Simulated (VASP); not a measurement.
All values below come from PBEsol GGA, VASP's PBE PAW potentials (set 64) (plane waves; VASP 6.6.1).

The input files of a VASP run:

INCAR:
```
ALGO = Normal
EDIFF = 1E-8
ENCUT = 520
GGA = PS
IBRION = 8
ISMEAR = 0
LASPH = .TRUE.
LCHARG = .FALSE.
LEPSILON = .TRUE.
LMAXMIX = 4
LREAL = .FALSE.
LWAVE = .FALSE.
NELM = 100
NSW = 1
PREC = Accurate
SIGMA = 0.01
SYSTEM = YN
```

### POSCAR
```
YN
1.0
  0.0000000000   2.4278585937   2.4278585937
  2.4278585937   0.0000000000   2.4278585937
  2.4278585937   2.4278585937   0.0000000000
N Y
1 1
Cartesian
  0.0000000000   0.0000000000   0.0000000000
  2.4278585937   2.4278585937   2.4278585937
```

### KPOINTS
```
Automatic mesh
0
Gamma
17 17 17
0 0 0
```

POTCAR, in this order: N Y_sv (PBE.64 set). Program: vasp_std.

Output of the run:

File OUTCAR:
```
 ion  position               nearest neighbor table
   1  0.000  0.000  0.000-   2 2.43   2 2.43   2 2.43   2 2.43   2 2.43   2 2.43
   2  0.500  0.500  0.500-   1 2.43   1 2.43   1 2.43   1 2.43   1 2.43   1 2.43
  LATTYP: Found a face centered cubic cell.
 ALAT       =     4.8557171874
 Subroutine PRICEL returns:
 Original cell was already a primitive cell.
 Subroutine GETGRP returns: Found 48 space group operations
The static configuration has the point symmetry O_h .
The dynamic configuration has the point symmetry O_h .
 Subroutine INISYM returns: Found 48 space group operations
 Subroutine IBZKPT returns following result:
 Found    165 irreducible k-points:

 Following reciprocal coordinates:
            Coordinates               Weight
  0.000000  0.000000  0.000000      1.000000
  0.058824  0.000000  0.000000      8.000000
  0.117647  0.000000  0.000000      8.000000
  0.176471  0.000000  0.000000      8.000000
  0.235294  0.000000  0.000000      8.000000
  0.294118  0.000000  0.000000      8.000000
  0.352941  0.000000  0.000000      8.000000
  0.411765  0.000000  0.000000      8.000000
  0.470588  0.000000  0.000000      8.000000
...
```

File OSZICAR:
```
...
RMM:   9    -0.134592925890E+01    0.12653E-04   -0.13969E-04 22847   0.840E-03    0.204E-03
RMM:  10    -0.134592163970E+01    0.76192E-05   -0.17719E-04 23054   0.383E-03    0.502E-04
RMM:  11    -0.134593016359E+01   -0.85239E-05   -0.21284E-05 23145   0.158E-03    0.539E-04
RMM:  12    -0.134593509289E+01   -0.49293E-05   -0.44885E-05 22242   0.775E-04    0.261E-04
RMM:  13    -0.134593530273E+01   -0.20984E-06   -0.24690E-06 21863   0.370E-04    0.208E-04
RMM:  14    -0.134593663782E+01   -0.13351E-05   -0.11054E-05 19823   0.299E-04    0.936E-05
RMM:  15    -0.134593619003E+01    0.44779E-06   -0.53690E-08 15239   0.144E-04    0.378E-05
RMM:  16    -0.134593618368E+01    0.63451E-08   -0.24352E-06 12219   0.113E-04    0.315E-05
RMM:  17    -0.134593610838E+01    0.75302E-07    0.27399E-07 11332   0.109E-04    0.152E-05
RMM:  18    -0.134593609638E+01    0.12001E-07   -0.46111E-07  9542   0.104E-04    0.102E-05
RMM:  19    -0.134593609777E+01   -0.13862E-08    0.26366E-07  8992   0.103E-04    0.507E-06
 Linear response to external field, progress :
  Direction:   2
       N       E                     dE             d eps       ncg     rms          rms(c)
RMM:   1    -0.114408302044E+01   -0.11441E+01   -0.81783E+00 20964   0.586E+00
RMM:   2    -0.132089335574E+01   -0.17681E+00   -0.85255E-02 19851   0.121E+00    0.313E+00
RMM:   3    -0.131055228834E+01    0.10341E-01   -0.30219E-02 19573   0.106E+00    0.179E+00
RMM:   4    -0.133758104284E+01   -0.27029E-01   -0.22745E-02 19032   0.109E+00    0.164E-01
RMM:   5    -0.134454185209E+01   -0.69608E-02   -0.43886E-03 21369   0.367E-01    0.555E-02
RMM:   6    -0.134536772801E+01   -0.82588E-03   -0.93287E-04 22736   0.128E-01    0.430E-02
RMM:   7    -0.134568220281E+01   -0.31447E-03    0.48781E-04 22236   0.446E-02    0.292E-02
RMM:   8    -0.134593296496E+01   -0.25076E-03    0.19827E-04 21548   0.260E-02    0.311E-03
RMM:   9    -0.134591808026E+01    0.14885E-04    0.15865E-04 23040   0.933E-03    0.115E-03
RMM:  10    -0.134591796255E+01    0.11771E-06    0.90031E-06 22918   0.387E-03    0.871E-04
RMM:  11    -0.134593117909E+01   -0.13217E-04    0.42438E-05 22564   0.181E-03    0.318E-04
RMM:  12    -0.134593368169E+01   -0.25026E-05    0.95739E-07 23271   0.839E-04    0.183E-04
RMM:  13    -0.134593361022E+01    0.71472E-07    0.10940E-05 22089   0.407E-04    0.827E-05
RMM:  14    -0.134593423860E+01   -0.62838E-06    0.10982E-06 21286   0.233E-04    0.404E-05
RMM:  15    -0.134593398284E+01    0.25576E-06    0.30866E-06 15609   0.134E-04    0.574E-06
 Linear response to external field, progress :
  Direction:   3
       N       E                     dE             d eps       ncg     rms          rms(c)
RMM:   1    -0.114411107047E+01   -0.11441E+01   -0.81785E+00 20954   0.587E+00
RMM:   2    -0.132089352846E+01   -0.17678E+00   -0.85252E-02 19845   0.121E+00    0.313E+00
RMM:   3    -0.131055188445E+01    0.10342E-01   -0.30223E-02 19590   0.107E+00    0.179E+00
RMM:   4    -0.133758012083E+01   -0.27028E-01   -0.22747E-02 19032   0.109E+00    0.164E-01
RMM:   5    -0.134454140634E+01   -0.69613E-02   -0.43929E-03 21371   0.367E-01    0.555E-02
RMM:   6    -0.134536664072E+01   -0.82523E-03   -0.87669E-04 22734   0.128E-01    0.430E-02
RMM:   7    -0.134567980779E+01   -0.31317E-03   -0.59859E-05 22227   0.446E-02    0.291E-02
RMM:   8    -0.134593152590E+01   -0.25172E-03   -0.76850E-05 21559   0.260E-02    0.311E-03
RMM:   9    -0.134591661822E+01    0.14908E-04    0.45588E-05 23026   0.931E-03    0.115E-03
RMM:  10    -0.134591733727E+01   -0.71905E-06    0.40031E-06 22935   0.387E-03    0.874E-04
RMM:  11    -0.134593050929E+01   -0.13172E-04    0.30656E-05 22572   0.180E-03    0.335E-04
RMM:  12    -0.134593341025E+01   -0.29010E-05    0.36320E-06 23280   0.838E-04    0.181E-04
RMM:  13    -0.134593345848E+01   -0.48233E-07    0.11677E-05 22121   0.406E-04    0.809E-05
RMM:  14    -0.134593413948E+01   -0.68100E-06    0.19734E-06 21090   0.230E-04    0.341E-05
RMM:  15    -0.134593397087E+01    0.16860E-06    0.39231E-06 15389   0.132E-04    0.653E-06
 Linear response DOF=           2
 Linear response progress:
  Degree of freedom:   1/  2
       N       E                     dE             d eps       ncg     rms          rms(c)
RMM:   1    -0.242247878438E+00   -0.24225E+00   -0.26164E-03 21340   0.295E+00
RMM:   2    -0.230557852158E+00    0.11690E-01   -0.16035E-02 18020   0.594E-01    0.625E-01
RMM:   3    -0.231801005440E+00   -0.12432E-02   -0.23637E-03 18537   0.237E-01    0.359E-01
RMM:   4    -0.233457104643E+00   -0.16561E-02   -0.78714E-04 17655   0.172E-01    0.377E-02
RMM:   5    -0.233339416144E+00    0.11769E-03   -0.16642E-04 20111   0.567E-02    0.130E-02
RMM:   6    -0.233348639902E+00   -0.92238E-05   -0.26543E-05 21869   0.185E-02    0.866E-03
RMM:   7    -0.233328519039E+00    0.20121E-04   -0.25246E-06 20717   0.786E-03    0.266E-03
RMM:   8    -0.233340761669E+00   -0.12243E-04   -0.56774E-06 21498   0.368E-03    0.117E-03
RMM:   9    -0.233342331106E+00   -0.15694E-05    0.15685E-07 22779   0.154E-03    0.226E-04
RMM:  10    -0.233342660211E+00   -0.32911E-06   -0.14422E-06 23029   0.593E-04    0.677E-05
RMM:  11    -0.233342900045E+00   -0.23983E-06   -0.30940E-07 22999   0.257E-04    0.338E-05
RMM:  12    -0.233342865362E+00    0.34683E-07   -0.40266E-07 23069   0.127E-04    0.168E-05
RMM:  13    -0.233342855769E+00    0.95928E-08   -0.24521E-07 23237   0.739E-05    0.128E-05
RMM:  14    -0.233342852826E+00    0.29436E-08   -0.19198E-07 22565   0.517E-05    0.316E-06
RMM:  15    -0.233342840571E+00    0.12255E-07   -0.12093E-07 21344   0.423E-05    0.193E-06
RMM:  16    -0.233342841243E+00   -0.67183E-09   -0.10384E-07 20094   0.380E-05    0.595E-07
RMM:  17    -0.233342841356E+00   -0.11316E-09   -0.76259E-08 16345   0.362E-05    0.332E-07
 Linear response progress:
  Degree of freedom:   2/  2
       N       E                     dE             d eps       ncg     rms          rms(c)
RMM:   1    -0.274344297527E+00   -0.27434E+00    0.28165E+00 12373   0.122E+01
RMM:   2    -0.260535051672E+00    0.13809E-01   -0.92609E-02 16037   0.196E+00    0.532E-01
RMM:   3    -0.262067172041E+00   -0.15321E-02   -0.87348E-03 18819   0.547E-01    0.355E-01
RMM:   4    -0.262421887348E+00   -0.35472E-03   -0.12760E-03 21130   0.207E-01    0.426E-02
RMM:   5    -0.262460131140E+00   -0.38244E-04   -0.20800E-04 23007   0.748E-02    0.153E-02
RMM:   6    -0.262419607878E+00    0.40523E-04   -0.26407E-05 22661   0.295E-02    0.646E-03
RMM:   7    -0.262375321789E+00    0.44286E-04   -0.86195E-06 23166   0.121E-02    0.149E-03
RMM:   8    -0.262358095080E+00    0.17227E-04   -0.28841E-06 22918   0.514E-03    0.221E-04
RMM:   9    -0.262358754908E+00   -0.65983E-06   -0.17269E-06 24031   0.253E-03    0.217E-04
RMM:  10    -0.262358190792E+00    0.56412E-06   -0.10899E-06 23767   0.133E-03    0.106E-04
RMM:  11    -0.262357711881E+00    0.47891E-06   -0.75671E-07 24248   0.812E-04    0.472E-05
RMM:  12    -0.262358042806E+00   -0.33092E-06   -0.62986E-07 24408   0.523E-04    0.628E-05
RMM:  13    -0.262358011633E+00    0.31172E-07   -0.55088E-07 24486   0.375E-04    0.894E-05
RMM:  14    -0.262357877959E+00    0.13367E-06   -0.70827E-07 21361   0.309E-04    0.568E-05
RMM:  15    -0.262357941405E+00   -0.63446E-07   -0.56979E-07 22797   0.230E-04    0.715E-05
RMM:  16    -0.262357966184E+00   -0.24779E-07   -0.67733E-07 22900   0.187E-04    0.812E-05
RMM:  17    -0.262357954531E+00    0.11653E-07   -0.60254E-07 18774   0.157E-04    0.924E-05
RMM:  18    -0.262358117921E+00   -0.16339E-06   -0.64942E-07 20842   0.140E-04    0.841E-05
 Linear response finished
```

OUTCAR:
```
------------------------ aborting loop because EDIFF is reached ----------------------------------------

 HEAD OF MICROSCOPIC STATIC DIELECTRIC TENSOR (INDEPENDENT PARTICLE, excluding Hartree and local field effects)
 ------------------------------------------------------
          17.773300    -0.000000     0.000000
          -0.000000    17.773300     0.000000
           0.000000    -0.000000    17.773300
 ------------------------------------------------------

 MACROSCOPIC STATIC DIELECTRIC TENSOR (including local field effects in DFT)
 ------------------------------------------------------
          17.408740     0.000000    -0.000000
          -0.000000    17.408740     0.000000
           0.000000    -0.000000    17.408740
 ------------------------------------------------------

 PIEZOELECTRIC TENSOR (including local field effects)  for field in x, y, z        (e  Angst)
          XX          YY          ZZ          XY          YZ          ZX
  --------------------------------------------------------------------------------
  x     0.00000     0.00000     0.00000     0.00000     0.00000     0.00000
  y     0.00000     0.00000     0.00000     0.00000     0.00000     0.00000
  z     0.00000     0.00000     0.00000     0.00000     0.00000     0.00000

 PIEZOELECTRIC TENSOR (including local field effects)  for field in x, y, z        (C/m^2)
          XX          YY          ZZ          XY          YZ          ZX
  --------------------------------------------------------------------------------
  x     0.00000     0.00000     0.00000     0.00000     0.00000     0.00000
  y     0.00000     0.00000     0.00000     0.00000     0.00000     0.00000
  z     0.00000     0.00000     0.00000     0.00000     0.00000     0.00000

 BORN EFFECTIVE CHARGES (including local field effects) (in |e|, cummulative output)
 ---------------------------------------------------------------------------------
 ion    1
    1    -4.92887     0.00000     0.00000
    2     0.00000    -4.92887     0.00000
    3     0.00000     0.00000    -4.92887
 ion    2
    1     4.92887     0.00000    -0.00000
    2    -0.00000     4.92887     0.00000
    3    -0.00000    -0.00000     4.92887

   1 f  =    5.321288 THz    33.434637 2PiTHz  177.499053 cm-1    22.007068 meV
             X         Y         Z           dx          dy          dz
      0.000000  0.000000  0.000000     0.000000    0.929685    0.000000
      2.427859  2.427859  2.427859     0.000000   -0.368355    0.000000

   2 f  =    5.321288 THz    33.434637 2PiTHz  177.499053 cm-1    22.007068 meV
             X         Y         Z           dx          dy          dz
      0.000000  0.000000  0.000000     0.929685    0.000000    0.000000
      2.427859  2.427859  2.427859    -0.368355    0.000000    0.000000

   3 f  =    5.321288 THz    33.434637 2PiTHz  177.499053 cm-1    22.007068 meV
             X         Y         Z           dx          dy          dz
      0.000000  0.000000  0.000000     0.000000    0.000000    0.929685
      2.427859  2.427859  2.427859     0.000000    0.000000   -0.368355

   4 f/i=    0.002867 THz     0.018014 2PiTHz    0.095634 cm-1     0.011857 meV
             X         Y         Z           dx          dy          dz
      0.000000  0.000000  0.000000    -0.368355    0.000000    0.000000
      2.427859  2.427859  2.427859    -0.929685    0.000000    0.000000

   5 f/i=    0.002867 THz     0.018014 2PiTHz    0.095634 cm-1     0.011857 meV
             X         Y         Z           dx          dy          dz
      0.000000  0.000000  0.000000     0.000000   -0.368355    0.000000
      2.427859  2.427859  2.427859     0.000000   -0.929685    0.000000

   6 f/i=    0.002867 THz     0.018014 2PiTHz    0.095634 cm-1     0.011857 meV
             X         Y         Z           dx          dy          dz
      0.000000  0.000000  0.000000     0.000000    0.000000   -0.368355
      2.427859  2.427859  2.427859     0.000000    0.000000   -0.929685

 MACROSCOPIC STATIC DIELECTRIC TENSOR IONIC CONTRIBUTION
 ------------------------------------------------------
         109.718395    -0.000000    -0.000000
          -0.000000   109.718395    -0.000000
          -0.000000    -0.000000   109.718395
 ------------------------------------------------------

 ELASTIC MODULI CONTR FROM IONIC RELAXATION (kBar)
 Direction    XX          YY          ZZ          XY          YZ          ZX
 --------------------------------------------------------------------------------
 XX           0.0000      0.0000      0.0000      0.0000      0.0000      0.0000
 YY           0.0000      0.0000      0.0000      0.0000      0.0000      0.0000
 ZZ           0.0000      0.0000      0.0000      0.0000      0.0000      0.0000
 XY           0.0000      0.0000      0.0000      0.0000      0.0000      0.0000
 YZ           0.0000      0.0000      0.0000      0.0000      0.0000      0.0000
 ZX           0.0000      0.0000      0.0000      0.0000      0.0000      0.0000
 --------------------------------------------------------------------------------

 PIEZOELECTRIC TENSOR IONIC CONTR  for field in x, y, z        (C/m^2)
          XX          YY          ZZ          XY          YZ          ZX
  --------------------------------------------------------------------------------
  x     0.00000     0.00000     0.00000     0.00000     0.00000     0.00000
  y     0.00000     0.00000     0.00000     0.00000     0.00000     0.00000
  z     0.00000     0.00000     0.00000     0.00000     0.00000     0.00000
```
(Selected blocks of OUTCAR.)

File OUTCAR:
```
 val. band max:        4.1278586933   @ k =   0.0000   0.0000   0.0000

 cond. band min:       4.2175740007   @ k =   0.4706   0.4706   0.0000


 Fermi energy:         4.1702625025

 k-point     1 :       0.0000    0.0000    0.0000
  band No.  band energies     occupation
      1     -36.4749      2.00000
      2     -16.1249      2.00000
      3     -16.1249      2.00000
      4     -16.1249      2.00000
      5      -8.7905      2.00000
      6       4.1279      2.00000
      7       4.1279      2.00000
      8       4.1279      2.00000
      9       7.2535      0.00000
     10       7.2535      0.00000
     11       7.2535      0.00000
     12       8.3902      0.00000

 k-point     2 :       0.0588    0.0000    0.0000
  band No.  band energies     occupation
      1     -36.4705      2.00000
      2     -16.1745      2.00000
      3     -16.1281      2.00000
      4     -16.1281      2.00000
      5      -8.7230      2.00000
      6       3.8818      2.00000
      7       3.9950      2.00000
      8       3.9950      2.00000
      9       7.2869      0.00000
     10       7.3444      0.00000
     11       7.3444      0.00000
     12       8.6059      0.00000

 k-point     3 :       0.1176    0.0000    0.0000
  band No.  band energies     occupation
      1     -36.4577      2.00000
      2     -16.3125      2.00000
      3     -16.1370      2.00000
      4     -16.1370      2.00000
      5      -8.5325      2.00000
      6       3.2856      2.00000
      7       3.6594      2.00000
      8       3.6594      2.00000
      9       7.3563      0.00000
     10       7.5995      0.00000
     11       7.5995      0.00000
     12       9.1684      0.00000

 k-point     4 :       0.1765    0.0000    0.0000
  band No.  band energies     occupation
      1     -36.4382      2.00000
      2     -16.5115      2.00000
      3     -16.1504      2.00000
      4     -16.1504      2.00000
      5      -8.2503      2.00000
      6       2.5525      2.00000
...
```

The dielectric response may not be converged in the k-mesh; for small gaps it tends to come out too large.

The structure comes from a measured YN entry (Fm-3m) of the Crystallography Open Database, whose conditions weren't checked. It was relaxed first.
